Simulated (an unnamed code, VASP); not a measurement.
**IrOs (Ir-Os stack, (100) layers): VASP beside the unnamed code**

Aim: how closely do two programs agree when they are given the same cell, functional and k mesh? The cell is taken from a series of runs on this material, whose earlier steps may have relaxed, scaled, displaced or heated it; both programs get it as it stands.

Calculated with the unnamed code; plane waves, with VASP 6.6.1 beside it; PBEsol.

## (1) Starting point

The cell holds 2 atoms: 1 Ir and 1 Os. Cell: a = 2.649 Å, b = 2.649 Å, c = 27.632 Å, α = 90.0°, β = 90.0°, γ = 90.0°. It derives from IrOs. Vacuum lies along c.

## (2) VASP: zone-centre phonons, PBEsol

Second derivatives magnify differences that forces hide, and they need a tight electronic threshold.

Lines of VASP's logs that name or quote its potential files are left out.

INCAR

```
SYSTEM = IrOs
PREC = Accurate
ENCUT = 600
EDIFF = 1E-08
NELM = 120
ISMEAR = -1
SIGMA = 0.1
LREAL = .FALSE.
ALGO = Normal
GGA = PS
NBANDS = 14
LASPH = .TRUE.
LORBIT = 11
LWAVE = .FALSE.
LCHARG = .FALSE.
ISIF = 2
IBRION = 8
GGA_COMPAT = .FALSE.
NELMDL = -8
KPAR = 2
```

POSCAR

```
IrOs
1.0
    2.6486924161      0.0000000000      0.0000000000
    0.0000000000      2.6486924161      0.0000000000
    0.0000000000      0.0000000000     27.6317587693
Ir Os
1 1
Direct
    0.0000000000      0.0000000000      0.2022501142
    0.5000000000      0.5000000000      0.2651786915
```

KPOINTS

```
Automatic mesh
0
Gamma
20 20 1
0 0 0
```

The projector-augmented-wave data sets are Ir and Os (PBE family, release 64).

Started as:

```sh
$ mpirun -np 2 vasp_std
```

Numbers of over 12 decimals in the logs are rounded to 6 here.

What it wrote:

```text
[banner, memory and clock lines left out]
running    2 mpi-ranks, on    1 nodes
 distrk:  each k-point on    1 cores,    2 groups
 distr:  one band on    1 cores,    1 groups

 POSCAR found type information on POSCAR IrOs
 POSCAR found :  2 types and       2 ions
|                                                                             |
|               ----> ADVICE to this user running VASP <----                  |
|                                                                             |
|     You enforced a specific xc type in the INCAR file but a different       |
|     [... a line on the potential file left out ...]
|     I HOPE YOU KNOW WHAT YOU ARE DOING!                                     |
|                                                                             |

 LDA part: xc-table for (Slater+PW92), standard interpolation
 POSCAR, INCAR and KPOINTS ok, starting setup
 FFT: planning ... GRIDC
 FFT: planning ... GRID_SOFT
 FFT: planning ... GRID
 WAVECAR not read
 entering main loop
       N       E                     dE             d eps       ncg     rms          rms(c)
DAV:   1     0.136130374447E+03    0.13613E+03   -0.57889E+03  1848   0.960E+02
DAV:   2    -0.671784916633E+01   -0.14285E+03   -0.12865E+03  2542   0.238E+02
DAV:   3    -0.196092493406E+02   -0.12891E+02   -0.11891E+02  2578   0.738E+01
DAV:   4    -0.200174009335E+02   -0.40815E+00   -0.36991E+00  2192   0.155E+01
DAV:   5    -0.200269970756E+02   -0.95961E-02   -0.94622E-02  2476   0.190E+00
DAV:   6    -0.200272124546E+02   -0.21538E-03   -0.21535E-03  2442   0.295E-01
DAV:   7    -0.200272213264E+02   -0.88718E-05   -0.88712E-05  2638   0.453E-02
DAV:   8    -0.200272215927E+02   -0.26636E-06   -0.26660E-06  2466   0.722E-03    0.216E+01
DAV:   9    -0.189855940408E+02    0.10416E+01   -0.17140E+00  2322   0.134E+01    0.938E+00
DAV:  10    -0.191618046289E+02   -0.17621E+00   -0.17874E+00  2720   0.136E+01    0.430E+00
DAV:  11    -0.187870857473E+02    0.37472E+00   -0.14622E+00  2696   0.157E+01    0.164E+00
DAV:  12    -0.187596012437E+02    0.27485E-01   -0.78054E-02  2196   0.321E+00    0.352E-01
DAV:  13    -0.187573753642E+02    0.22259E-02   -0.10119E-02  2952   0.116E+00    0.155E-01
DAV:  14    -0.187573339326E+02    0.41432E-04   -0.45967E-04  2262   0.204E-01    0.112E-01
[...]
DAV:  24    -0.187573304656E+02   -0.27377E-05   -0.88735E-08  1872   0.908E-04    0.272E-04
DAV:  25    -0.187573315779E+02   -0.11123E-05   -0.17284E-08  1818   0.520E-04    0.325E-04
DAV:  26    -0.187573322204E+02   -0.64254E-06   -0.58844E-09  1716   0.467E-04    0.352E-04
DAV:  27    -0.187573325337E+02   -0.31325E-06   -0.40646E-09  1754   0.184E-04    0.886E-05
DAV:  28    -0.187573326708E+02   -0.13710E-06   -0.13208E-09  1590   0.106E-04    0.702E-05
DAV:  29    -0.187573327346E+02   -0.63787E-07   -0.70324E-10  1542   0.894E-05    0.169E-05
DAV:  30    -0.187573327541E+02   -0.19514E-07   -0.12381E-10  1500   0.507E-05    0.382E-05
DAV:  31    -0.187573327593E+02   -0.52214E-08    0.93101E-11  1410   0.391E-05
   1 F= -.18757333E+02 E0= -.18706130E+02  d E =-.102406E+00
 Linear response reoptimize wavefunctions to high precision
DAV:   1    -0.187573327615E+02   -0.21851E-08    0.12317E-10  1500   0.159E-05
DAV:   2    -0.187573327615E+02   -0.72760E-11    0.14221E-10  1548   0.853E-06
 Linear response DOF=           4
 Linear response progress:
  Degree of freedom:   1/  4
       N       E                     dE             d eps       ncg     rms          rms(c)
RMM:   1    -0.178061192111E+00   -0.17806E+00   -0.15749E-01  6432   0.296E+00
RMM:   2    -0.174269404975E+00    0.37918E-02   -0.58077E-03  4775   0.812E-01    0.136E-01
RMM:   3    -0.173759492569E+00    0.50991E-03   -0.55269E-04  4983   0.182E-01    0.800E-02
RMM:   4    -0.173454564001E+00    0.30493E-03   -0.65446E-04  5024   0.166E-01    0.156E-02
RMM:   5    -0.173466732548E+00   -0.12169E-04   -0.24370E-05  5345   0.431E-02    0.139E-02
RMM:   6    -0.173461071077E+00    0.56615E-05   -0.54737E-06  4624   0.154E-02    0.117E-02
RMM:   7    -0.173436107291E+00    0.24964E-04   -0.19535E-06  4878   0.140E-02    0.110E-03
RMM:   8    -0.173431114951E+00    0.49923E-05   -0.29837E-07  5516   0.365E-03    0.557E-04
RMM:   9    -0.173427395963E+00    0.37190E-05   -0.57691E-08  5472   0.792E-04    0.235E-04
RMM:  10    -0.173426661830E+00    0.73413E-06    0.15403E-08  5497   0.336E-04    0.455E-05
RMM:  11    -0.173426873305E+00   -0.21147E-06   -0.53438E-09  5533   0.846E-05    0.131E-05
RMM:  12    -0.173426937269E+00   -0.63964E-07    0.10073E-09  5686   0.217E-05    0.396E-06
RMM:  13    -0.173426956114E+00   -0.18845E-07   -0.27711E-10  5590   0.745E-06    0.146E-06
RMM:  14    -0.173426955228E+00    0.88536E-09   -0.23792E-10  4636   0.299E-06    0.464E-07
 first order change of Fermi-energy  -0.16816E-02
 force on displaced ion       1 direction 1 :  -8.967   0.000   0.002
 Linear response progress:
  Degree of freedom:   2/  4
       N       E                     dE             d eps       ncg     rms          rms(c)
RMM:   1    -0.256396110608E+00   -0.25640E+00   -0.16264E-01  3306   0.301E+00
RMM:   2    -0.253586340445E+00    0.28098E-02   -0.53493E-03  2689   0.722E-01    0.406E-01
RMM:   3    -0.255715969945E+00   -0.21296E-02   -0.23999E-03  2446   0.433E-01    0.506E-01
RMM:   4    -0.253174483805E+00    0.25415E-02   -0.10440E-03  2350   0.354E-01    0.243E-01
RMM:   5    -0.253580544588E+00   -0.40606E-03   -0.86941E-04  2882   0.199E-01    0.493E-02
RMM:   6    -0.253466120858E+00    0.11442E-03   -0.69567E-05  2781   0.654E-02    0.167E-02
RMM:   7    -0.253359044874E+00    0.10708E-03   -0.12184E-05  2945   0.270E-02    0.387E-03
RMM:   8    -0.253331305501E+00    0.27739E-04   -0.11664E-06  3036   0.790E-03    0.195E-03
RMM:   9    -0.253331588429E+00   -0.28293E-06   -0.10039E-07  2840   0.244E-03    0.112E-03
RMM:  10    -0.253327491561E+00    0.40969E-05   -0.58793E-08  3054   0.142E-03    0.286E-04
RMM:  11    -0.253329517990E+00   -0.20264E-05   -0.25102E-08  3003   0.755E-04    0.173E-04
RMM:  12    -0.253334248554E+00   -0.47306E-05   -0.51705E-08  3014   0.629E-04    0.139E-04
RMM:  13    -0.253335109485E+00   -0.86093E-06   -0.11384E-08  3196   0.307E-04    0.923E-05
RMM:  14    -0.253334873692E+00    0.23579E-06   -0.76932E-09  3267   0.218E-04    0.387E-05
RMM:  15    -0.253334921140E+00   -0.47448E-07   -0.46639E-09  3184   0.129E-04    0.261E-05
RMM:  16    -0.253335170053E+00   -0.24891E-06    0.92865E-09  3302   0.921E-05    0.148E-05
RMM:  17    -0.253335105626E+00    0.64427E-07   -0.27005E-08  3340   0.484E-05    0.837E-06
RMM:  18    -0.253335076810E+00    0.28816E-07    0.28689E-08  3237   0.225E-05    0.459E-06
RMM:  19    -0.253335113503E+00   -0.36694E-07    0.33207E-08  3206   0.161E-05    0.252E-06
RMM:  20    -0.253335123314E+00   -0.98109E-08    0.31481E-09  2958   0.783E-06    0.107E-06
 first order change of Fermi-energy  -0.79747E-01
 force on displaced ion       1 direction 3 :  -0.000  -0.000 -15.425
 Linear response progress:
  Degree of freedom:   3/  4
       N       E                     dE             d eps       ncg     rms          rms(c)
RMM:   1    -0.199264862357E+00   -0.19926E+00   -0.12200E-01  5987   0.261E+00
RMM:   2    -0.194647762115E+00    0.46171E-02   -0.22063E-03  4342   0.625E-01    0.150E-01
RMM:   3    -0.193696157457E+00    0.95160E-03   -0.56561E-04  5027   0.169E-01    0.867E-02
RMM:   4    -0.193120348131E+00    0.57581E-03   -0.71144E-04  5010   0.176E-01    0.126E-02
RMM:   5    -0.193156734300E+00   -0.36386E-04   -0.16151E-05  5352   0.305E-02    0.128E-02
RMM:   6    -0.193160763082E+00   -0.40288E-05   -0.18679E-06  4659   0.147E-02    0.819E-03
RMM:   7    -0.193158315371E+00    0.24477E-05   -0.73184E-07  4490   0.701E-03    0.102E-03
RMM:   8    -0.193154958029E+00    0.33573E-05   -0.18129E-07  5547   0.242E-03    0.381E-04
RMM:   9    -0.193152777269E+00    0.21808E-05   -0.64996E-09  5487   0.520E-04    0.106E-04
RMM:  10    -0.193152096991E+00    0.68028E-06   -0.67314E-09  5482   0.146E-04    0.411E-05
RMM:  11    -0.193151846109E+00    0.25088E-06   -0.33206E-09  5391   0.836E-05    0.896E-06
RMM:  12    -0.193151902622E+00   -0.56514E-07    0.11145E-11  5655   0.210E-05    0.338E-06
RMM:  13    -0.193151901959E+00    0.66305E-09    0.10844E-10  5547   0.653E-06    0.157E-06
 first order change of Fermi-energy   0.29843E-03
 force on displaced ion       2 direction 1 :  -8.961   0.000   0.003
 Linear response progress:
  Degree of freedom:   4/  4
       N       E                     dE             d eps       ncg     rms          rms(c)
RMM:   1    -0.284479955716E+00   -0.28448E+00   -0.12255E-01  3211   0.277E+00
RMM:   2    -0.280645231210E+00    0.38347E-02   -0.21145E-03  2482   0.566E-01    0.427E-01
RMM:   3    -0.280475588525E+00    0.16964E-03   -0.49295E-04  2538   0.196E-01    0.266E-01
RMM:   4    -0.284442090416E+00   -0.39665E-02   -0.40085E-03  3581   0.458E-01    0.515E-01
RMM:   5    -0.280477854313E+00    0.39642E-02   -0.24979E-03  3276   0.362E-01    0.464E-02
RMM:   6    -0.280443540493E+00    0.34314E-04   -0.56345E-05  2553   0.659E-02    0.102E-02
RMM:   7    -0.280419743458E+00    0.23797E-04   -0.90218E-06  2984   0.183E-02    0.377E-03
RMM:   8    -0.280403812509E+00    0.15931E-04   -0.44564E-07  3014   0.459E-03    0.913E-04
RMM:   9    -0.280403335862E+00    0.47665E-06   -0.30244E-08  3005   0.114E-03    0.378E-04
RMM:  10    -0.280402902129E+00    0.43373E-06   -0.22742E-08  2719   0.805E-04    0.215E-04
RMM:  11    -0.280404456790E+00   -0.15547E-05   -0.22835E-08  3159   0.491E-04    0.120E-04
RMM:  12    -0.280405968640E+00   -0.15119E-05   -0.37351E-08  2977   0.503E-04    0.730E-05
RMM:  13    -0.280406508227E+00   -0.53959E-06   -0.10168E-08  3196   0.243E-04    0.365E-05
RMM:  14    -0.280406741232E+00   -0.23300E-06   -0.45081E-09  3192   0.126E-04    0.227E-05
RMM:  15    -0.280406785881E+00   -0.44649E-07   -0.26018E-09  3366   0.822E-05    0.136E-05
RMM:  16    -0.280406820284E+00   -0.34403E-07   -0.44896E-09  3326   0.772E-05    0.692E-06
RMM:  17    -0.280406853823E+00   -0.33538E-07    0.18615E-08  3361   0.364E-05    0.410E-06
RMM:  18    -0.280406865330E+00   -0.11507E-07   -0.80651E-10  3316   0.192E-05    0.196E-06
RMM:  19    -0.280406861798E+00    0.35321E-08    0.16535E-09  2887   0.914E-06    0.124E-06
 first order change of Fermi-energy   0.79784E-01
 force on displaced ion       2 direction 3 :   0.000   0.000 -15.422
 Linear response finished
```

Hardware: 2 MPI ranks of Intel Xeon 6975P-C (Granite Rapids), shared host.

Parts of OUTCAR (step 2):

```text
ion  position               nearest neighbor table
   1  0.000  0.000  0.202-   2 2.56   2 2.56   2 2.56   2 2.56
   2  0.500  0.500  0.265-   1 2.56   1 2.56   1 2.56   1 2.56

  LATTYP: Found a simple tetragonal cell.
 ALAT       =     2.6486924161
 C/A-ratio  =    10.4322263323

 Subroutine GETGRP returns: Found  8 space group operations
 (whereof  8 operations were pure point group operations)

The static configuration has the point symmetry C_4v.

 Found     66 irreducible k-points:

   k-points           NKPTS =     66   k-points in BZ     NKDIM =     66   number of bands    NBANDS=     14

   dimension x,y,z NGX =    24 NGY =   24 NGZ =  224
   dimension x,y,z NGXF=    48 NGYF=   48 NGZF=  448

   ENCUT  =  600.0 eV  44.10 Ry    6.64 a.u.   5.29  5.29 55.19*2*pi/ulx,y,z

   NELECT =      17.0000    total number of electrons

 k-points in reciprocal lattice and weights: Automatic mesh
   0.00000000  0.00000000  0.00000000       0.003
   0.05000000  0.00000000  0.00000000       0.010
   0.10000000  0.00000000  0.00000000       0.010
   0.15000000  0.00000000  0.00000000       0.010
   0.20000000  0.00000000  0.00000000       0.010
   0.25000000  0.00000000  0.00000000       0.010
   0.30000000  0.00000000  0.00000000       0.010
   0.35000000  0.00000000  0.00000000       0.010
   0.40000000  0.00000000  0.00000000       0.010
[...]
0.50000000  0.45000000  0.00000000       0.010
   0.50000000  0.50000000  0.00000000       0.003

 average (electrostatic) potential at core
       1 -61.6731       2 -55.4654

  Total        0.2746435      0.2746435      0.3347031      0.0000000     -0.0000000      0.0000000
  in kB        2.2699083      2.2699083      2.7662968      0.0000000     -0.0000000      0.0000000
  external PRESSURE =       2.4353711 kB  Pullay stress =       0.0000000 kB

  energy-cutoff  :      600.00
  volume of cell :      193.85
      direct lattice vectors                 reciprocal lattice vectors
     2.648692416  0.000000000  0.000000000     0.377544782  0.000000000  0.000000000
     0.000000000  2.648692416  0.000000000     0.000000000  0.377544782  0.000000000
     0.000000000  0.000000000 27.631758769     0.000000000  0.000000000  0.036190241

 POSITION                                       TOTAL-FORCE (eV/Angst)
 -----------------------------------------------------------------------------------
      0.00000      0.00000      5.58853         0.000000      0.000000     -0.194549
      1.32435      1.32435      7.32735        -0.000000     -0.000000      0.194549
 -----------------------------------------------------------------------------------
    total drift:                                0.000000     -0.000000     -0.000001

 Eigenvectors and eigenvalues of the dynamical matrix
 ----------------------------------------------------

   1 f  =    6.279279 THz    39.453871 2PiTHz  209.454186 cm-1    25.968998 meV
             X         Y         Z           dx          dy          dz
      0.000000  0.000000  5.588526     0.000000    0.000000   -0.705264
      1.324346  1.324346  7.327354    -0.000000   -0.000000    0.708945

   2 f  =    4.786986 THz    30.077518 2PiTHz  159.676656 cm-1    19.797373 meV
             X         Y         Z           dx          dy          dz
      0.000000  0.000000  5.588526     0.000000   -0.705357   -0.000000
      1.324346  1.324346  7.327354     0.000000    0.708852    0.000000

   3 f  =    4.786986 THz    30.077518 2PiTHz  159.676656 cm-1    19.797373 meV
             X         Y         Z           dx          dy          dz
      0.000000  0.000000  5.588526     0.705357    0.000000   -0.000000
      1.324346  1.324346  7.327354    -0.708852    0.000000   -0.000000

   4 f/i=    0.000240 THz     0.001505 2PiTHz    0.007991 cm-1     0.000991 meV
             X         Y         Z           dx          dy          dz
      0.000000  0.000000  5.588526     0.000000   -0.000000   -0.708945
      1.324346  1.324346  7.327354     0.000000   -0.000000   -0.705264

   5 f/i=    0.000813 THz     0.005106 2PiTHz    0.027107 cm-1     0.003361 meV
             X         Y         Z           dx          dy          dz
      0.000000  0.000000  5.588526     0.633866   -0.317309    0.000000
      1.324346  1.324346  7.327354     0.630741   -0.315744    0.000000

   6 f/i=    0.000813 THz     0.005106 2PiTHz    0.027107 cm-1     0.003361 meV
             X         Y         Z           dx          dy          dz
      0.000000  0.000000  5.588526    -0.317309   -0.633866    0.000000
      1.324346  1.324346  7.327354    -0.315744   -0.630741    0.000000

 ELASTIC MODULI CONTR FROM IONIC RELAXATION (kBar)
 Direction    XX          YY          ZZ          XY          YZ          ZX
 --------------------------------------------------------------------------------
 XX        -278.2542   -278.2542   -325.0400      0.0000     -0.0000      0.0000
 YY        -278.2542   -278.2542   -325.0400      0.0000     -0.0000      0.0000
 ZZ        -325.0400   -325.0400   -379.6924      0.0000     -0.0000      0.0000
 XY           0.0000      0.0000      0.0000      0.0000      0.0000      0.0000
 YZ          -0.0000     -0.0000     -0.0000      0.0000   -148.8029     -0.0000
 ZX           0.0000      0.0000      0.0000      0.0000     -0.0000   -242.8519
 --------------------------------------------------------------------------------
```

(Continued in part 2 of 2.)

[Lines on the potential files, build, host, timing and source positions are cut from VASP's logs without a mark.]

[Logs are printed without paths, hosts, clocks, repeated set-up lines and the standing remarks that a program may print on its own settings, such as how far it seeks lower states.]

[Hosts, paths, dates, database ids (printed as entryN), source tags and the programs' standing remarks are cut or masked in the printed files.]

[VASP runs that did not converge can be left out without a line of their own.]
